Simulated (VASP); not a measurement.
# WSi₃₁C₃₂: zero-field splitting by spin-spin coupling

WSi₃₁C₃₂, defect, 64 atoms in the cell. PBE, spin-spin zero-field splitting; PAW potentials Si, C, W_sv (PBE set).

Spin moment (muB): 2.

## Input

INCAR.step1:
```
SYSTEM = Si31WC32
ALGO = Normal ; EDIFF = 1E-6
EDIFFG = -0.01 ; ENCUT = 450
GGA = PE ; IBRION = 2
ISMEAR = 0 ; ISPIN = 2
ISYM = 0 ; LASPH = .True.
LCHARG = .False. ; LMAXMIX = 4
LORBIT = 11 ; LREAL = Auto
LWAVE = .True. ; MAGMOM = 0.0312 0.0312 0.0312 0.0312 0.0312 0.0312 0.0312 0.0312 0.0312 0.0312 0.0312 0.0312 0.0312 0.0312 0.0312 0.0312 0.0312 0.0312 0.0312 0.0312 0.0312 0.0312 0.0312 0.0312 0.0312 0.0312 0.0312 0.0312 0.0312 0.0312 0.0312 0.0312 0.0312 0.0312 0.0312 0.0312 0.0312 0.0312 0.0312 0.0312 0.0312 0.0312 0.0312 0.0312 0.0312 0.0312 0.0312 0.0312 0.0312 0.0312 0.0312 0.0312 0.0312 0.0312 0.0312 0.0312 0.0312 0.0312 0.0312 0.0312 0.0312 0.0312 0.0312 0.0312
NBANDS = 157 ; NELM = 200
NSW = 80 ; NUPDOWN = 2
PREC = Accurate ; SIGMA = 0.01
```

INCAR.step2, as INCAR.step1 but for:
```
- EDIFFG = -0.01
- IBRION = 2
- ISYM = 0
- LASPH = .True.
- LCHARG = .False.
- LREAL = Auto
- LWAVE = .True.
- NSW = 80
+ LREAL = False
+ LASPH = True
+ LWAVE = False
+ LCHARG = False
+ ISYM = 3
+ LDMATRIX = True
+ PRECFOCK = Fast
```

KPOINTS:
```
k-points
0
Gamma
  1 1 1
```

POSCAR.step1:
```
Si31WC32
1.0
    8.7600000000      0.0000000000      0.0000000000
    0.0000000000      8.7600000000      0.0000000000
    0.0000000000      0.0000000000      8.7600000000
Si C W
31 32 1
Direct
   -0.0004446900      0.2504570300      0.2497326900
    0.2514416200      0.0004965700      0.2500882800
    0.2497446800      0.2501439800     -0.0011419800
    0.0007711600     -0.0008150600      0.5006106000
    0.0001479900      0.2512499400      0.7499806000
    0.2511678900     -0.0010529100      0.7506957100
    0.2497441800      0.2502217100      0.5000819100
    0.0010688300      0.4976945100      0.0003688100
   -0.0017060500      0.7513776400      0.2477480100
    0.2488541300      0.4980891800      0.2518712700
    0.2485285400      0.7501300400     -0.0006116400
   -0.0020545200      0.4996149700      0.5007565500
   -0.0002103500      0.7510742900      0.7495868400
    0.2500078300      0.4995607300      0.7503922000
    0.2521677100      0.7504135200      0.5002219600
    0.4992940500     -0.0008624200      0.0016713100
    0.4987303200      0.2489576000      0.2498887500
    0.7495133400      0.0022330900      0.2472988200
    0.7504125100      0.2508136000     -0.0012791000
    0.4992641800      0.0004938500      0.5018601700
    0.4989491900      0.2481972300      0.7511101300
    0.7517394300     -0.0003824600      0.7474728500
    0.7516573800      0.2497733700      0.5012829900
    0.4999503600      0.4995711800     -0.0005158800
    0.5016820100      0.7516375000      0.2475595300
    0.7489312200      0.5020286300      0.2495807200
    0.7484469500      0.7500051000     -0.0001237100
    0.4998888800      0.4994525500      0.4996460300
    0.4994795600      0.7503811700      0.7490722100
    0.7496693600      0.4998355300      0.7514905700
    0.7504262700      0.7498747700      0.5006120900
    0.1254636100      0.1262418200      0.1255782100
    0.1270478400      0.3765349500      0.3749531900
    0.3745268200      0.1260074800      0.3755897600
    0.3748920400      0.3733139800      0.1229082500
    0.1253975600      0.1258799600      0.6259171600
    0.1235306300      0.3761841800      0.8743902300
    0.3754434000      0.1254756800      0.8740839200
    0.3743249700      0.3726335000      0.6239534900
    0.1229423000      0.6254992700      0.1250701100
    0.1260434400      0.8754070100      0.3742753900
    0.3753952100      0.6245543100      0.3756952800
    0.3753600100      0.8738714900      0.1250025100
    0.1250631700      0.6246487300      0.6260215800
    0.1269555400      0.8745802100      0.8745996600
    0.3724337200      0.6248528300      0.8745020700
    0.3725329000      0.8753293300      0.6256746700
    0.6241619800      0.1245746400      0.1238967100
    0.6258704800      0.3732677600      0.3746424000
    0.8772272500      0.1250588900      0.3755341700
    0.8748325900      0.3736593300      0.1249627000
    0.6254640100      0.1238326000      0.6253899700
    0.6264211300      0.3762211100      0.8731932100
    0.8738866700      0.1231579000      0.8762227800
    0.8756967200      0.3758026700      0.6239973200
    0.6236681900      0.6250877900      0.1251152800
    0.6240248200      0.8751623000      0.3757358100
    0.8752602900      0.6238134900      0.3725882900
    0.8747044700      0.8751876200      0.1247031000
    0.6245110200      0.6242106800      0.6258169400
    0.6249402100      0.8751406600      0.8738909500
    0.8742917600      0.6251869800      0.8738522600
    0.8735624400      0.8746242600      0.6263709700
    0.0002179800      0.0016662100     -0.0001501400
```

Commands (each step's output is kept before the next begins):
```
cat potpaw_PBE.64/Si/POTCAR potpaw_PBE.64/C/POTCAR potpaw_PBE.64/W_sv/POTCAR > POTCAR
cp INCAR.step1 INCAR
cp POSCAR.step1 POSCAR
mpirun -np 4 vasp_gam > vasp.out
cp CONTCAR POSCAR
rm WAVECAR CHG
cp INCAR.step2 INCAR
mpirun -np 4 vasp_gam > vasp.out
```

## Result

- D (MHz): 995
- D (cm^-1): 0.033
- E (MHz): 5

Limits: The spin-orbit part of D isn't included; other total spins weren't compared; the defect repeats every 8.8 Å, so neighbours still act on it.

VASP 6.6.1 took 1144 s on 4 cores (Intel Xeon Platinum 8259CL @ 2.50GHz (Skylake/Cascade Lake)), a shared host.
